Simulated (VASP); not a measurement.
# GePd (P-6m2) in VASP: further runs

The runs below take GePd through single point, with PBE.

All numbers are computed with VASP 6.6.1; they aren't measurements. Logs are shortened: lines on timing, memory, paths and dates and some standing lists are left out, and cuts for length are marked.

### 1 The cell of the first run

It takes space group P-6m2 (No. 187, hexagonal). Conventional cell: a = 3.629 Å, b = 3.629 Å, c = 3.057 Å, α = 90.00°, β = 90.00°, γ = 120.00°. Ge (site symmetry -6m2) has 6 Pd at 2.59 Å and 2 Ge at 3.06 Å within 3.4 Å. Pd (site symmetry -6m2) has 6 Ge at 2.59 Å and 2 Pd at 3.06 Å within 3.4 Å.

The cell was generated, and may not be a known phase.

### 2 Single point, PBE, collinear spin

Contents of INCAR:

```
SYSTEM = GePd
PREC = Accurate
ENCUT = 500
EDIFF = 1E-6
ISMEAR = 0
SIGMA = 0.1
LREAL = .FALSE.
LASPH = .TRUE.
NELM = 200
ALGO = Normal
ISIF = 2
LWAVE = .FALSE.
LCHARG = .FALSE.
ISPIN = 2
MAGMOM = 0 1
LORBIT = 11
LMAXMIX = 4
GGA = PE
NBANDS = 23
GGA_COMPAT = .FALSE.
```

Contents of KPOINTS:

```
regular mesh
0
G
  6 6 6
  0 0 0
```

Contents of POSCAR:

```
GePd
1.0
    3.6294226277      0.0000000000      0.0000000000
   -1.8147113139      3.1431721967      0.0000000000
    0.0000000000      0.0000000000      3.0565119823
Ge Pd
1 1
Direct
    0.3333333333      0.6666666667      0.5000000000
    0.0000000000      0.0000000000      0.0000000000
```

Potentials or basis: VASP PAW PBE potentials, release 64 (Ge_d, Pd).

Launch:

```
$ cat potpaw_PBE.64/Ge_d/POTCAR potpaw_PBE.64/Pd/POTCAR > POTCAR
$ mpirun -np 1 vasp_std > vasp.out
```

OUTCAR:

```text
SYSTEM = GePd
   PREC = Accurate
   ENCUT = 500
   EDIFF = 1E-6
   ISMEAR = 0
   LREAL = .FALSE.
   LASPH = .TRUE.
   NELM = 200
   ISIF = 2
   ISPIN = 2
   LORBIT = 11
   GGA = PE

 ion  position               nearest neighbor table
   1  0.333  0.667  0.500-   2 2.59   2 2.59   2 2.59   2 2.59   2 2.59   2 2.59
   2  0.000  0.000  0.000-   1 2.59   1 2.59   1 2.59   1 2.59   1 2.59   1 2.59

  LATTYP: Found a hexagonal cell.
 ALAT       =     3.6294226277
 C/A-ratio  =     0.8421482687

  Lattice vectors:

 A1 = (   3.6294226277,   0.0000000000,   0.0000000000)
 A2 = (  -1.8147113139,   3.1431721967,   0.0000000000)
 A3 = (   0.0000000000,   0.0000000000,   3.0565119823)

Analysis of symmetry for initial positions (statically):
=====================================================================
 Subroutine PRICEL returns:
 Original cell was already a primitive cell.

 Routine SETGRP: Setting up the symmetry group for a
 hexagonal supercell.

 Subroutine GETGRP returns: Found 12 space group operations
 (whereof 12 operations were pure point group operations)
 out of a pool of 24 trial point group operations.

The static configuration has the point symmetry D_3h.

Analysis of symmetry for dynamics (positions and initial velocities):
=====================================================================
 Subroutine PRICEL returns:
 Original cell was already a primitive cell.

 Routine SETGRP: Setting up the symmetry group for a
 hexagonal supercell.

 Subroutine GETGRP returns: Found 12 space group operations
 (whereof 12 operations were pure point group operations)
 out of a pool of 24 trial point group operations.

The dynamic configuration has the point symmetry D_3h.

Analysis of structural, dynamic, and magnetic symmetry:
=====================================================================
 Subroutine PRICEL returns:
 Original cell was already a primitive cell.

 Routine SETGRP: Setting up the symmetry group for a
 hexagonal supercell.

 Subroutine GETGRP returns: Found 12 space group operations
 (whereof 12 operations were pure point group operations)
 out of a pool of 24 trial point group operations.

The overall configuration has the point symmetry D_3h.

 Subroutine INISYM returns: Found 12 space group operations
 (whereof 12 operations are pure point group operations),
 and found     1 'primitive' translations

----------------------------------------------------------------------------------------

                                     Primitive cell

  volume of cell :      34.8684

  direct lattice vectors                    reciprocal lattice vectors
     3.629422628  0.000000000  0.000000000     0.275525918  0.159074963  0.000000000
    -1.814711314  3.143172197  0.000000000     0.000000000  0.318149925  0.000000000
     0.000000000  0.000000000  3.056511982     0.000000000  0.000000000  0.327170319

  length of vectors
     3.629422628  3.629422628  3.056511982     0.318149925  0.318149925  0.327170319

  position of ions in fractional coordinates (direct lattice)
     0.333333333  0.666666667  0.500000000
     0.000000000  0.000000000  0.000000000

  ion indices of the primitive-cell ions
   primitive index   ion index
                 1           1
                 2           2

----------------------------------------------------------------------------------------

 KPOINTS: regular mesh

Automatic generation of k-mesh.
 Grid dimensions read from file:
 generate k-points for:    6    6    6

 Generating k-lattice:

  Cartesian coordinates                     Fractional coordinates (reciprocal lattice)
     0.045920986  0.026512494  0.000000000     0.166666667  0.000000000  0.000000000
     0.000000000  0.053024988  0.000000000     0.000000000  0.166666667  0.000000000
     0.000000000  0.000000000  0.054528386     0.000000000  0.000000000  0.166666667

  Length of vectors
     0.053024988  0.053024988  0.054528386

  Shift w.r.t. Gamma in fractional coordinates (k-lattice)
     0.000000000  0.000000000  0.000000000

 Subroutine IBZKPT returns following result:
 ===========================================

 Found     28 irreducible k-points:

 Following reciprocal coordinates:
            Coordinates               Weight
  0.000000  0.000000  0.000000      1.000000
  0.166667  0.000000  0.000000      6.000000
  0.333333  0.000000  0.000000      6.000000
  0.500000  0.000000  0.000000      3.000000
  0.166667  0.166667  0.000000      6.000000
  0.333333  0.166667  0.000000     12.000000
[... 16 lines left out ...]
  0.166667  0.000000  0.500000      6.000000
  0.333333  0.000000  0.500000      6.000000
 [... further k-points ...]
   k-points           NKPTS =     28   k-points in BZ     NKDIM =     28   number of bands    NBANDS=     23
   number of dos      NEDOS =    301   number of ions     NIONS =      2
   total plane-waves  NPLWV =  18816
   dimension x,y,z NGX =    28 NGY =   28 NGZ =   24
   dimension x,y,z NGXF=    56 NGYF=   56 NGZF=   48
   ions per type =               1   1
   NGX,Y,Z   is equivalent  to a cutoff of  12.83, 12.83, 13.05 a.u.
   NGXF,Y,Z  is equivalent  to a cutoff of  25.65, 25.65, 26.11 a.u.
 SYSTEM =  GePd
   PREC   = accura    normal or accurate (medium, high low for compatibility)
   ISTART =      0    job   : 0-new  1-cont  2-samecut
   ICHARG =      2    charge: 1-file 2-atom 10-const
   ISPIN  =      2    spin polarized calculation?
   LNONCOLLINEAR =      F non collinear calculations
   LSORBIT =      F    spin-orbit coupling
   LASPH  =      T    aspherical Exc in radial PAW
   ENCUT  =  500.0 eV  36.75 Ry    6.06 a.u.   6.62  6.62  5.57*2*pi/ulx,y,z
   NELM   =    200;   NELMIN=  2; NELMDL= -5     # of ELM steps
   EDIFF  = 0.1E-05   stopping-criterion for ELM
   LREAL  =      F    real-space projection
   EDIFFG = 0.1E-04   stopping-criterion for IOM
   NSW    =      0    number of steps for IOM
   IBRION =     -1    ionic relax: 0-MD 1-quasi-New 2-CG
   NFREE  =      0    steps in history (QN), initial steepest desc. (CG)
   ISIF   =      2    stress and relaxation
   ISYM   =      2    0-nonsym 1-usesym 2-fastsym
   POTIM  = 0.5000    time-step for ionic-motion
   TEBEG  =    0.0;   TEEND  =   0.0 temperature during run
   PSTRESS=    0.0 pullay stress
   NELECT =      24.0000    total number of electrons
   NUPDOWN=      -1.0000    fix difference up-down
   EMIN   =  10.00;   EMAX   =-10.00  energy-range for DOS
   EFERMI =   0.00;   METHOD = LEGACY
   ISMEAR =     0;   SIGMA  =   0.10  broadening in eV -4-tet -1-fermi 0-gaus
   EFERMI_NEDOS =   21; number of points for ismear=-14 and -15
   IALGO  =     38    algorithm
   IMIX   =      4    mixing-type and parameters
     AMIX     =   0.40;   BMIX     =  1.00
     AMIX_MAG =   1.60;   BMIX_MAG =  1.00
  volume/ion in A,a.u.               =      17.43       117.65
  Fermi-wavevector in a.u.,A,eV,Ry     =   1.445444  2.731493 28.426770  2.089309
  Thomas-Fermi vector in A             =   2.563625
   LORBIT       =     11    0 simple, 1 ext, 2 COOP (PROOUT), +10 PAW based schemes
   GGA     = PE    functional components
   LHFCALC =     F    Hartree Fock is set to
   AEXX    =    0.0000 exact exchange contribution
   IVDW    =     0    specifies the selected vdW correction
   LEPSILON=     F    determine dielectric tensor
   LRPA    =     F    only Hartree local field effects (RPA)
 spin polarized calculation
 Gauss-broadening in eV      SIGMA  =   0.10
  energy-cutoff  :      500.00
  volume of cell :       34.87
 maximum number of plane-waves:       905
 NGX is ok and might be reduce to    28
   NGX = 13   NGY = 13   NGZ = 11

 number of electron      24.0000001 magnetization      -0.0003590

 number of electron      24.0000001 magnetization       0.0001802

 Free energy of the ion-electron system (eV)
  ---------------------------------------------------
  ext. energy  EPLUGINS =         0.00000000
  ---------------------------------------------------
  free energy    TOTEN  =       -10.25208817 eV

  energy without entropy =      -10.24478135  energy(sigma->0) =      -10.24843476

 E-fermi :   8.0020     XC(G=0): -11.7925

 val. band max:        8.0009510327   @ k =   0.3333   0.1667   0.1667
 cond. band min:       8.0501857499   @ k =   0.5000   0.0000   0.0000
 fundamental gap:      0.0492347172
 Fermi energy:         8.0020489402

 spin component 1

 k-point     1 :       0.0000    0.0000    0.0000
  band No.  band energies     occupation
      1     -16.9656      1.00000
      2     -16.9342      1.00000
      3     -16.9342      1.00000
      4     -16.9201      1.00000
      5     -16.9201      1.00000
      6      -3.6548      1.00000
[... 15 lines left out ...]
     22      27.2615      0.00000
     23      28.5939      0.00000

 k-point     2 :       0.1667    0.0000    0.0000
  band No.  band energies     occupation
      1     -16.9635      1.00000
      2     -16.9351      1.00000
      3     -16.9307      1.00000
      4     -16.9208      1.00000
      5     -16.9205      1.00000
      6      -3.2941      1.00000
[... 15 lines left out ...]
     22      26.9646      0.00000
     23      27.1376      0.00000

 k-point     3 :       0.3333    0.0000    0.0000
  band No.  band energies     occupation
      1     -16.9601      1.00000
      2     -16.9363      1.00000
      3     -16.9237      1.00000
      4     -16.9220      1.00000
      5     -16.9212      1.00000
      6      -2.3713      1.00000
[... 15 lines left out ...]
     22      27.1828      0.00000
     23      27.7217      0.00000
[... 495 lines left out ...]
 k-point    23 :       0.1667    0.0000    0.5000
  band No.  band energies     occupation
      1     -16.9473      1.00000
      2     -16.9453      1.00000
      3     -16.9357      1.00000
      4     -16.9325      1.00000
      5     -16.8844      1.00000
      6      -0.5589      1.00000
[... 15 lines left out ...]
     22      24.6313      0.00000
     23      24.7215      0.00000

 k-point    24 :       0.3333    0.0000    0.5000
  band No.  band energies     occupation
      1     -16.9506      1.00000
      2     -16.9445      1.00000
      3     -16.9336      1.00000
      4     -16.9237      1.00000
      5     -16.8796      1.00000
      6      -0.3645      1.00000
[... 15 lines left out ...]
     22      27.7181      0.00000
     23      29.2046      0.00000

 [... further k-points ...]

 spin component 2

 k-point     1 :       0.0000    0.0000    0.0000
  band No.  band energies     occupation
      1     -16.9656      1.00000
      2     -16.9342      1.00000
      3     -16.9342      1.00000
      4     -16.9201      1.00000
      5     -16.9201      1.00000
      6      -3.6548      1.00000
[... 15 lines left out ...]
     22      27.2614      0.00000
     23      28.5939      0.00000

 k-point     2 :       0.1667    0.0000    0.0000
  band No.  band energies     occupation
      1     -16.9635      1.00000
      2     -16.9351      1.00000
      3     -16.9307      1.00000
      4     -16.9208      1.00000
      5     -16.9205      1.00000
      6      -3.2941      1.00000
[... 15 lines left out ...]
     22      26.9647      0.00000
     23      27.1376      0.00000

 k-point     3 :       0.3333    0.0000    0.0000
  band No.  band energies     occupation
      1     -16.9601      1.00000
      2     -16.9362      1.00000
      3     -16.9237      1.00000
      4     -16.9219      1.00000
      5     -16.9212      1.00000
      6      -2.3713      1.00000
[... 15 lines left out ...]
     22      27.1828      0.00000
     23      27.7218      0.00000
[... 495 lines left out ...]
 k-point    23 :       0.1667    0.0000    0.5000
  band No.  band energies     occupation
      1     -16.9473      1.00000
      2     -16.9453      1.00000
      3     -16.9356      1.00000
      4     -16.9325      1.00000
      5     -16.8844      1.00000
      6      -0.5589      1.00000
[... 15 lines left out ...]
     22      24.6313      0.00000
     23      24.7215      0.00000

 k-point    24 :       0.3333    0.0000    0.5000
  band No.  band energies     occupation
      1     -16.9506      1.00000
      2     -16.9445      1.00000
      3     -16.9336      1.00000
      4     -16.9237      1.00000
      5     -16.8796      1.00000
      6      -0.3645      1.00000
[... 15 lines left out ...]
     22      27.7181      0.00000
     23      29.2046      0.00000

 [... further k-points ...]

------------------------ aborting loop because EDIFF is reached ----------------------------------------

  FORCE on cell =-STRESS in cart. coord.  units (eV):
  Direction    XX          YY          ZZ          XY          YZ          ZX
  --------------------------------------------------------------------------------------
  -------------------------------------------------------------------------------------
  Total        0.0233183      0.0233183      0.0273650     -0.0000000      0.0000000      0.0000000
  in kB        1.0714605      1.0714605      1.2574029     -0.0000000      0.0000000      0.0000000
  external PRESSURE =       1.1334413 kB  Pullay stress =       0.0000000 kB

 VOLUME and BASIS-vectors are now :
 -----------------------------------------------------------------------------
  energy-cutoff  :      500.00
  volume of cell :       34.87
      direct lattice vectors                 reciprocal lattice vectors
     3.629422628  0.000000000  0.000000000     0.275525918  0.159074963  0.000000000
    -1.814711314  3.143172197  0.000000000     0.000000000  0.318149925  0.000000000
     0.000000000  0.000000000  3.056511982     0.000000000  0.000000000  0.327170319

 POSITION                                       TOTAL-FORCE (eV/Angst)
 -----------------------------------------------------------------------------------
     -0.00000      2.09545      1.52826         0.000000     -0.000000      0.000000
      0.00000      0.00000      0.00000        -0.000000      0.000000      0.000000
 -----------------------------------------------------------------------------------
    total drift:                                0.000002     -0.000001     -0.000000

  FREE ENERGIE OF THE ION-ELECTRON SYSTEM (eV)
  ---------------------------------------------------
  free  energy   TOTEN  =       -10.2520881687 eV

  energy  without entropy=      -10.2447813525  energy(sigma->0) =      -10.24843476

 total charge

# of ion       s       p       d       tot
------------------------------------------
    1        1.153   1.065  10.053  12.271
    2        0.481   0.472   8.590   9.543
--------------------------------------------------
tot          1.634   1.536  18.643  21.813

 magnetization (x)

# of ion       s       p       d       tot
------------------------------------------
    1       -0.000   0.000   0.000   0.000
    2        0.000   0.000  -0.000  -0.000
--------------------------------------------------
tot          0.000   0.000  -0.000  -0.000
```

Run time: 72 s. Hardware: 1 thread of Intel Xeon 8259CL, shared host; peak memory 0.18 GiB.

What came out:

```yaml
Free_energy: -10.2521 eV
Pressure: 0.1 GPa
Band_gap_on_the_k_mesh: zero (filled and empty bands overlap)
Net_moment: 0.00 μB per cell
Valence_electrons_inside_the_program's_atomic_spheres: Ge 12.27; Pd 9.54
```

Levels at points of the mesh, in eV from the Fermi level:
Spin up:
| k point | band 9 | band 10 | band 11 | band 12 | band 13 | band 14 | band 15 | band 16 |
| --- | --- | --- | --- | --- | --- | --- | --- | --- |
| (0.00, 0.00, 0.00) | -4.23 | -2.78 | -2.78 | 3.57 | 3.60 | 3.60 | 5.34 | 8.26 |
| (0.50, 0.00, 0.00) | -3.46 | -2.97 | -2.86 | -2.08 | 0.05 | 5.86 | 6.44 | 9.83 |
| (0.00, 0.00, 0.50) | -4.10 | -3.43 | -3.43 | -1.08 | 4.37 | 4.37 | 8.49 | 8.88 |
| (0.50, 0.00, 0.50) | -3.55 | -2.67 | -2.14 | -1.51 | 0.50 | 2.42 | 5.15 | 6.69 |
Spin down:
| k point | band 9 | band 10 | band 11 | band 12 | band 13 | band 14 | band 15 | band 16 |
| --- | --- | --- | --- | --- | --- | --- | --- | --- |
| (0.00, 0.00, 0.00) | -4.23 | -2.78 | -2.78 | 3.57 | 3.60 | 3.60 | 5.33 | 8.26 |
| (0.50, 0.00, 0.00) | -3.46 | -2.97 | -2.86 | -2.08 | 0.05 | 5.86 | 6.44 | 9.83 |
| (0.00, 0.00, 0.50) | -4.10 | -3.43 | -3.43 | -1.08 | 4.37 | 4.37 | 8.49 | 8.88 |
| (0.50, 0.00, 0.50) | -3.55 | -2.67 | -2.14 | -1.51 | 0.50 | 2.42 | 5.15 | 6.69 |

[end of part 1 of 2]

The gap in the log of VASP goes by the Fermi energy; the results here count the filled bands.